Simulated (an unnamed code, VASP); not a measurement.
# Cross-check of InP between VASP and the unnamed code

One calculation is typed for both programs; each brings its own data sets. How far apart do they land? The cell is taken from a series of runs on this material, whose earlier steps may have relaxed, scaled, displaced or heated it; both programs get it as it stands.

Program: the unnamed code. Level of theory: plane waves, with VASP 6.6.1 beside it; PBE. Results are calculated unless marked as measured.

## 1. The starting structure

The cell holds 2 atoms: 1 In and 1 P. Its edges and angles: a = 4.222 Å, b = 4.159 Å, c = 24.800 Å, α = 90.0°, β = 90.0°, γ = 120.5°. Vacuum lies along c.

## 2. VASP: zone-centre phonons, PBE, pair 1

Second derivatives magnify differences that forces hide, and they need a tight electronic threshold.

Lines of VASP's logs that name or quote its potential files are left out.

File INCAR:

```
SYSTEM = InP
PREC = Accurate
ENCUT = 500
EDIFF = 1E-08
NELM = 120
ISMEAR = 0
SIGMA = 0.01
LREAL = .FALSE.
ALGO = Normal
GGA = PE
NBANDS = 15
LORBIT = 11
LWAVE = .FALSE.
LCHARG = .FALSE.
ISIF = 2
IBRION = 8
LASPH = .TRUE.
GGA_COMPAT = .FALSE.
EFERMI = MIDGAP
NELMDL = -8
KPAR = 2
```

File POSCAR:

```
InP
1.0
    4.2224802749      0.0000000000      0.0000000000
   -2.1112401374      3.5836396814      0.0000000000
    0.0000000000      0.0000000000     24.8000000000
In P
1 1
Direct
    0.3319775903      0.6639551807      0.4138851926
    0.6680224096      0.3360448193      0.3925664203
```

File KPOINTS:

```
Automatic mesh
0
Gamma
9 9 1
0 0 0
```

PAW data sets: In_d and P (PBE family, release 64).

The run is started by

```sh
mpirun -np 2 vasp_std
```

Numbers of over 12 decimals in the logs are rounded to 6 here.

The program printed:

```text
[banner, memory and clock lines left out]
running    2 mpi-ranks, on    1 nodes
 distrk:  each k-point on    1 cores,    2 groups
 distr:  one band on    1 cores,    1 groups

 POSCAR found type information on POSCAR InP
 POSCAR found :  2 types and       2 ions
 LDA part: xc-table for (Slater+PW92), standard interpolation
 POSCAR, INCAR and KPOINTS ok, starting setup
 FFT: planning ... GRIDC
 FFT: planning ... GRID_SOFT
 FFT: planning ... GRID
 WAVECAR not read
 entering main loop
       N       E                     dE             d eps       ncg     rms          rms(c)
DAV:   1     0.105954819893E+03    0.10595E+03   -0.63149E+03   854   0.791E+02
DAV:   2     0.258622722199E+01   -0.10337E+03   -0.10028E+03   904   0.208E+02
DAV:   3    -0.790311554427E+01   -0.10489E+02   -0.10434E+02   994   0.740E+01
DAV:   4    -0.820934397281E+01   -0.30623E+00   -0.30576E+00   982   0.166E+01
DAV:   5    -0.822129662663E+01   -0.11953E-01   -0.11949E-01  1165   0.258E+00
DAV:   6    -0.822168613084E+01   -0.38950E-03   -0.38949E-03  1066   0.342E-01
DAV:   7    -0.822169320978E+01   -0.70789E-05   -0.70789E-05  1165   0.499E-02
DAV:   8    -0.822169337849E+01   -0.16871E-06   -0.16868E-06  1183   0.714E-03    0.559E+00
DAV:   9    -0.758387670170E+01    0.63782E+00   -0.13798E+00  1189   0.154E+01    0.341E+00
DAV:  10    -0.754825714479E+01    0.35620E-01   -0.42304E-01  1030   0.404E+00    0.103E+00
DAV:  11    -0.754094637277E+01    0.73108E-02   -0.42293E-02  1092   0.212E+00    0.610E-01
DAV:  12    -0.753776463503E+01    0.31817E-02   -0.74951E-03  1072   0.634E-01    0.170E-01
DAV:  13    -0.753746396959E+01    0.30067E-03   -0.98473E-04  1251   0.264E-01    0.150E-01
DAV:  14    -0.753681215170E+01    0.65182E-03   -0.69116E-04  1023   0.144E-01    0.683E-02
[...]
DAV:  24    -0.753774416307E+01   -0.24701E-05   -0.37274E-08   893   0.141E-03    0.940E-04
DAV:  25    -0.753774735315E+01   -0.31901E-05   -0.13248E-07   890   0.118E-03    0.506E-04
DAV:  26    -0.753774776688E+01   -0.41373E-06   -0.58301E-09   865   0.344E-04    0.200E-04
DAV:  27    -0.753774817936E+01   -0.41248E-06   -0.10529E-08   725   0.264E-04    0.121E-04
DAV:  28    -0.753774823820E+01   -0.58837E-07   -0.58081E-10   774   0.116E-04    0.100E-04
DAV:  29    -0.753774828237E+01   -0.44177E-07   -0.39802E-10   690   0.862E-05    0.694E-05
DAV:  30    -0.753774831079E+01   -0.28414E-07   -0.39561E-10   697   0.110E-04    0.207E-05
DAV:  31    -0.753774831876E+01   -0.79740E-08    0.71875E-11   774   0.532E-05
   1 F= -.75377483E+01 E0= -.75377483E+01  d E =0.000000E+00
 Linear response reoptimize wavefunctions to high precision
DAV:   1    -0.753774832072E+01   -0.19641E-08    0.13578E-10   641   0.270E-05
DAV:   2    -0.753774832069E+01    0.34106E-10    0.16945E-10   809   0.134E-05
 Linear response DOF=           6
 Linear response progress:
  Degree of freedom:   1/  6
       N       E                     dE             d eps       ncg     rms          rms(c)
RMM:   1    -0.233182999907E+00   -0.23318E+00   -0.11799E-01  1646   0.478E+00
RMM:   2    -0.235409428202E+00   -0.22264E-02   -0.16146E-02  2122   0.113E+00    0.114E-01
RMM:   3    -0.235417582607E+00   -0.81544E-05   -0.19313E-03  2288   0.352E-01    0.640E-02
RMM:   4    -0.235248532499E+00    0.16905E-03   -0.20921E-04  2408   0.125E-01    0.352E-02
RMM:   5    -0.235217440436E+00    0.31092E-04   -0.38948E-05  2319   0.489E-02    0.614E-03
RMM:   6    -0.235219932740E+00   -0.24923E-05   -0.85381E-06  2615   0.204E-02    0.247E-03
RMM:   7    -0.235226240765E+00   -0.63080E-05   -0.92456E-07  2536   0.645E-03    0.141E-03
RMM:   8    -0.235227165885E+00   -0.92512E-06   -0.39938E-07  2452   0.289E-03    0.474E-04
RMM:   9    -0.235225518049E+00    0.16478E-05   -0.68858E-07  2703   0.139E-03    0.403E-04
RMM:  10    -0.235224673214E+00    0.84483E-06   -0.24791E-07  2377   0.760E-04    0.130E-04
RMM:  11    -0.235224920125E+00   -0.24691E-06    0.51350E-07  2491   0.446E-04    0.150E-04
RMM:  12    -0.235224878409E+00    0.41716E-07    0.36479E-07  2811   0.248E-04    0.124E-04
RMM:  13    -0.235224874376E+00    0.40328E-08    0.22443E-07  2608   0.142E-04    0.107E-04
RMM:  14    -0.235224831767E+00    0.42609E-07    0.13378E-07  2411   0.851E-05    0.477E-05
RMM:  15    -0.235224811595E+00    0.20172E-07    0.10090E-07  2464   0.574E-05    0.123E-05
RMM:  16    -0.235224812257E+00   -0.66185E-09    0.49968E-08  2526   0.407E-05    0.756E-06
 first order change of Fermi-energy  -0.24867E-04
 force on displaced ion       1 direction 1 : -10.393  -0.015  -0.013
 Linear response progress:
  Degree of freedom:   2/  6
       N       E                     dE             d eps       ncg     rms          rms(c)
RMM:   1    -0.232888880470E+00   -0.23289E+00   -0.11501E-01  1004   0.480E+00
RMM:   2    -0.235167339294E+00   -0.22785E-02   -0.16475E-02  1294   0.114E+00    0.115E-01
RMM:   3    -0.235158149588E+00    0.91897E-05   -0.20758E-03  1398   0.353E-01    0.616E-02
RMM:   4    -0.234990221323E+00    0.16793E-03   -0.22093E-04  1479   0.129E-01    0.367E-02
RMM:   5    -0.234953935447E+00    0.36286E-04   -0.40260E-05  1412   0.492E-02    0.469E-03
RMM:   6    -0.234953805523E+00    0.12992E-06   -0.79535E-06  1601   0.201E-02    0.227E-03
RMM:   7    -0.234957227435E+00   -0.34219E-05   -0.11480E-06  1494   0.665E-03    0.166E-03
[...]
Linear response progress:
  Degree of freedom:   3/  6
       N       E                     dE             d eps       ncg     rms          rms(c)
RMM:   1    -0.246180973672E+00   -0.24618E+00   -0.34279E-02   980   0.567E+00
RMM:   2    -0.250484857154E+00   -0.43039E-02   -0.16199E-02  1296   0.104E+00    0.904E-02
RMM:   3    -0.250423977814E+00    0.60879E-04   -0.15255E-03  1391   0.313E-01    0.372E-02
RMM:   4    -0.250252237820E+00    0.17174E-03   -0.12398E-04  1494   0.982E-02    0.249E-02
RMM:   5    -0.250153820938E+00    0.98417E-04   -0.18104E-05  1446   0.362E-02    0.421E-03
RMM:   6    -0.250141102008E+00    0.12719E-04   -0.29905E-06  1598   0.143E-02    0.281E-03
RMM:   7    -0.250146459238E+00   -0.53572E-05   -0.40228E-07  1575   0.499E-03    0.256E-03
RMM:   8    -0.250162473389E+00   -0.16014E-04   -0.59783E-07  1373   0.359E-03    0.943E-04
RMM:   9    -0.250167017153E+00   -0.45438E-05   -0.17387E-07  1491   0.196E-03    0.943E-04
RMM:  10    -0.250168769252E+00   -0.17521E-05   -0.28255E-07  1444   0.182E-03    0.741E-04
RMM:  11    -0.250171088825E+00   -0.23196E-05   -0.12852E-07  1510   0.109E-03    0.741E-04
RMM:  12    -0.250172527637E+00   -0.14388E-05   -0.55385E-08  1528   0.729E-04    0.192E-04
RMM:  13    -0.250173276038E+00   -0.74840E-06   -0.41878E-08  1502   0.528E-04    0.212E-04
RMM:  14    -0.250173266393E+00    0.96457E-08   -0.23686E-08  1447   0.404E-04    0.251E-04
 first order change of Fermi-energy   0.61428E+00
 force on displaced ion       1 direction 3 :   0.000   0.040  -1.700
 Linear response progress:
  Degree of freedom:   4/  6
       N       E                     dE             d eps       ncg     rms          rms(c)
RMM:   1    -0.512957889071E-01   -0.51296E-01    0.34907E-02  2668   0.194E+00
RMM:   2    -0.477723400129E-01    0.35234E-02    0.30875E-03  2239   0.755E-01    0.167E-01
RMM:   3    -0.489637793553E-01   -0.11914E-02   -0.17849E-03  2186   0.276E-01    0.718E-02
RMM:   4    -0.492782064197E-01   -0.31443E-03   -0.24034E-04  2242   0.109E-01    0.221E-02
RMM:   5    -0.493308335359E-01   -0.52627E-04   -0.18401E-05  2436   0.346E-02    0.122E-02
RMM:   6    -0.493272018826E-01    0.36317E-05   -0.70174E-06  2360   0.152E-02    0.461E-03
RMM:   7    -0.493389591939E-01   -0.11757E-04   -0.10535E-06  2307   0.654E-03    0.158E-03
RMM:   8    -0.493494889067E-01   -0.10530E-04   -0.42461E-07  2524   0.340E-03    0.109E-03
RMM:   9    -0.493509149087E-01   -0.14260E-05   -0.72442E-07  2582   0.163E-03    0.477E-04
RMM:  10    -0.493504907516E-01    0.42416E-06    0.11580E-06  2532   0.563E-04    0.283E-04
RMM:  11    -0.493504178835E-01    0.72868E-07   -0.11915E-07  2633   0.290E-04    0.755E-05
RMM:  12    -0.493504398403E-01   -0.21957E-07   -0.38801E-07  2766   0.104E-04    0.671E-05
RMM:  13    -0.493504436619E-01   -0.38216E-08    0.24586E-08  2686   0.462E-05    0.708E-05
 first order change of Fermi-energy  -0.38425E-03
 force on displaced ion       2 direction 1 : -10.399   0.004  -0.003
 Linear response progress:
  Degree of freedom:   5/  6
       N       E                     dE             d eps       ncg     rms          rms(c)
RMM:   1    -0.510791026622E-01   -0.51079E-01    0.33244E-02  1608   0.193E+00
RMM:   2    -0.475814041442E-01    0.34977E-02    0.25708E-03  1371   0.761E-01    0.164E-01
RMM:   3    -0.487464396743E-01   -0.11650E-02   -0.17966E-03  1356   0.279E-01    0.701E-02
RMM:   4    -0.490552660217E-01   -0.30883E-03   -0.23392E-04  1368   0.108E-01    0.220E-02
RMM:   5    -0.491141794892E-01   -0.58913E-04   -0.20023E-05  1476   0.355E-02    0.119E-02
RMM:   6    -0.491161029465E-01   -0.19235E-05   -0.64030E-06  1427   0.142E-02    0.461E-03
RMM:   7    -0.491260420754E-01   -0.99391E-05   -0.97562E-07  1431   0.633E-03    0.151E-03
RMM:   8    -0.491361071192E-01   -0.10065E-04   -0.44323E-07  1528   0.333E-03    0.101E-03
RMM:   9    -0.491370747698E-01   -0.96765E-06   -0.10116E-07  1597   0.154E-03    0.550E-04
RMM:  10    -0.491371565209E-01   -0.81751E-07    0.99305E-07  1510   0.586E-04    0.296E-04
RMM:  11    -0.491370217170E-01    0.13480E-06    0.22021E-07  1532   0.298E-04    0.263E-04
RMM:  12    -0.491370798503E-01   -0.58133E-07   -0.40886E-07  1520   0.116E-04    0.141E-04
RMM:  13    -0.491370309039E-01    0.48946E-07   -0.19565E-07  1587   0.604E-05    0.425E-05
RMM:  14    -0.491370225782E-01    0.83257E-08   -0.10318E-07  1556   0.330E-05    0.498E-05
RMM:  15    -0.491370229918E-01   -0.41355E-09   -0.99070E-09  1538   0.235E-05    0.124E-05
 first order change of Fermi-energy   0.11834E-02
 force on displaced ion       2 direction 2 :  -0.000 -10.404   0.044
 Linear response progress:
  Degree of freedom:   6/  6
       N       E                     dE             d eps       ncg     rms          rms(c)
RMM:   1    -0.638666489681E-01   -0.63867E-01    0.44960E-02  1571   0.146E+00
RMM:   2    -0.636935761926E-01    0.17307E-03   -0.16638E-04  1403   0.418E-01    0.757E-02
RMM:   3    -0.639698089676E-01   -0.27623E-03   -0.86518E-04  1474   0.161E-01    0.403E-02
RMM:   4    -0.640233170036E-01   -0.53508E-04   -0.45064E-05  1544   0.471E-02    0.290E-02
RMM:   5    -0.640423815279E-01   -0.19065E-04   -0.22401E-05  1459   0.267E-02    0.804E-03
RMM:   6    -0.640377454497E-01    0.46361E-05   -0.23394E-06  1506   0.111E-02    0.271E-03
RMM:   7    -0.640333093066E-01    0.44361E-05   -0.71496E-07  1519   0.491E-03    0.178E-03
RMM:   8    -0.640321421001E-01    0.11672E-05   -0.25247E-07  1458   0.228E-03    0.108E-03
RMM:   9    -0.640315551512E-01    0.58695E-06   -0.24511E-07  1432   0.193E-03    0.402E-04
RMM:  10    -0.640312222152E-01    0.33294E-06   -0.10781E-08  1442   0.933E-04    0.480E-04
RMM:  11    -0.640304577790E-01    0.76444E-06    0.11841E-07  1376   0.616E-04    0.269E-04
RMM:  12    -0.640301794346E-01    0.27834E-06   -0.70361E-08  1412   0.584E-04    0.862E-05
RMM:  13    -0.640302503659E-01   -0.70931E-07   -0.22804E-08  1515   0.281E-04    0.640E-05
RMM:  14    -0.640305574579E-01   -0.30709E-06    0.12254E-08  1559   0.271E-04    0.368E-05
RMM:  15    -0.640305752338E-01   -0.17776E-07   -0.76615E-08  1574   0.132E-04    0.713E-05
RMM:  16    -0.640306125011E-01   -0.37267E-07   -0.79586E-08  1575   0.973E-05    0.386E-05
RMM:  17    -0.640306159634E-01   -0.34623E-08   -0.14333E-08  1572   0.500E-05    0.160E-05
 first order change of Fermi-energy  -0.61736E+00
 force on displaced ion       2 direction 3 :   0.000   0.051  -1.733
 Linear response finished
```

From OUTCAR (step 2):

```text
ion  position               nearest neighbor table
   1  0.332  0.664  0.414-   2 2.47   2 2.47   2 2.47
   2  0.668  0.336  0.393-   1 2.47   1 2.47   1 2.47

  LATTYP: Found a base centered orthorhombic cell.
 ALAT       =     4.2224802749
 B/A-ratio  =     1.6974097914
 C/A-ratio  =     5.8733252462

 Subroutine GETGRP returns: Found  2 space group operations
 (whereof  2 operations were pure point group operations)

The static configuration has the point symmetry C_1h.

 Found     25 irreducible k-points:

   k-points           NKPTS =     25   k-points in BZ     NKDIM =     25   number of bands    NBANDS=     15

   dimension x,y,z NGX =    32 NGY =   30 NGZ =  192
   dimension x,y,z NGXF=    64 NGYF=   60 NGZF=  384

   ENCUT  =  500.0 eV  36.75 Ry    6.06 a.u.   7.70  7.58 45.22*2*pi/ulx,y,z

   NELECT =      18.0000    total number of electrons

 k-points in reciprocal lattice and weights: Automatic mesh
   0.00000000  0.00000000  0.00000000       0.012
   0.11111111 -0.00000000  0.00000000       0.049
   0.22222222  0.00000000  0.00000000       0.049
   0.33333333 -0.00000000  0.00000000       0.049
   0.44444444  0.00000000  0.00000000       0.049
   0.00000000  0.11111111  0.00000000       0.025
   0.11111111  0.11111111  0.00000000       0.049
   0.22222222  0.11111111  0.00000000       0.049
   0.33333333  0.11111111  0.00000000       0.049
[...]
0.00000000  0.44444444  0.00000000       0.025
   0.11111111  0.44444444  0.00000000       0.025

 average (electrostatic) potential at core
       1-104.4436       2 -91.2670

  Total        0.3356419      0.8568658     -0.0138457      0.0000000      0.0003621      0.0000000
  in kB        1.4329897      3.6583035     -0.0591130      0.0000000      0.0015461      0.0000000
  external PRESSURE =       1.6773934 kB  Pullay stress =       0.0000000 kB

  energy-cutoff  :      500.00
  volume of cell :      375.27
      direct lattice vectors                 reciprocal lattice vectors
     4.222480275  0.000000000  0.000000000     0.236827631  0.139522956  0.000000000
    -2.111240137  3.583639681  0.000000000     0.000000000  0.279045911  0.000000000
     0.000000000  0.000000000 24.800000000     0.000000000  0.000000000  0.040322581

 POSITION                                       TOTAL-FORCE (eV/Angst)
 -----------------------------------------------------------------------------------
     -0.00000      2.37938     10.26435         0.000000      0.000605      0.003327
      2.11124      1.20426      9.73565        -0.000000     -0.000605     -0.003327
 -----------------------------------------------------------------------------------
    total drift:                                0.000028      0.000030     -0.000013

 Eigenvectors and eigenvalues of the dynamical matrix
 ----------------------------------------------------

   1 f  =   10.209238 THz    64.146536 2PiTHz  340.543536 cm-1    42.221998 meV
             X         Y         Z           dx          dy          dz
     -0.000000  2.379376 10.264353     0.000000    0.460858   -0.002216
      2.111240  1.204264  9.735647    -0.000000   -0.887459    0.004736

   2 f  =   10.206808 THz    64.131266 2PiTHz  340.462467 cm-1    42.211947 meV
             X         Y         Z           dx          dy          dz
     -0.000000  2.379376 10.264353     0.460819   -0.000000    0.000000
      2.111240  1.204264  9.735647    -0.887494    0.000000   -0.000000

   3 f  =    4.158310 THz    26.127435 2PiTHz  138.706304 cm-1    17.197382 meV
             X         Y         Z           dx          dy          dz
     -0.000000  2.379376 10.264353     0.000000    0.003139    0.457430
      2.111240  1.204264  9.735647     0.000000   -0.004258   -0.889230

   4 f/i=    0.000210 THz     0.001321 2PiTHz    0.007015 cm-1     0.000870 meV
             X         Y         Z           dx          dy          dz
     -0.000000  2.379376 10.264353     0.000000    0.868232    0.183687
      2.111240  1.204264  9.735647     0.000000    0.450924    0.095396

   5 f/i=    0.001203 THz     0.007558 2PiTHz    0.040123 cm-1     0.004975 meV
             X         Y         Z           dx          dy          dz
     -0.000000  2.379376 10.264353     0.887494   -0.000000   -0.000000
      2.111240  1.204264  9.735647     0.460819   -0.000000   -0.000000

   6 f/i=    0.016835 THz     0.105775 2PiTHz    0.561541 cm-1     0.069622 meV
             X         Y         Z           dx          dy          dz
     -0.000000  2.379376 10.264353     0.000000    0.183776   -0.870064
      2.111240  1.204264  9.735647     0.000000    0.095220   -0.447379

 ELASTIC MODULI CONTR FROM IONIC RELAXATION (kBar)
 Direction    XX          YY          ZZ          XY          YZ          ZX
 --------------------------------------------------------------------------------
 XX         -61.6948     13.4720     -7.4564     -0.0000    -17.8511     -0.0000
 YY          13.4720    -71.9205     -7.4707     -0.0000     20.1753      0.0000
 ZZ          -7.4564     -7.4707     -2.1014     -0.0000     -0.0104     -0.0000
 XY          -0.0000     -0.0000     -0.0000    -33.5804      0.0000    -21.2835
 YZ         -17.8511     20.1753     -0.0104      0.0000     -9.0062     -0.0000
 ZX          -0.0000      0.0000     -0.0000    -21.2835     -0.0000    -13.4896
 --------------------------------------------------------------------------------
```

(Part 1 of 2 ends here.)

[Lines on the potential files, build, host, timing and source positions are cut from VASP's logs without a mark.]

[Logs are printed without paths, hosts, clocks, repeated set-up lines and the standing remarks that a program may print on its own settings, such as how far it seeks lower states.]

[Hosts, paths, dates, database ids (printed as entryN), source tags and the programs' standing remarks are cut or masked in the printed files.]

[VASP runs that did not converge can be left out without a line of their own.]
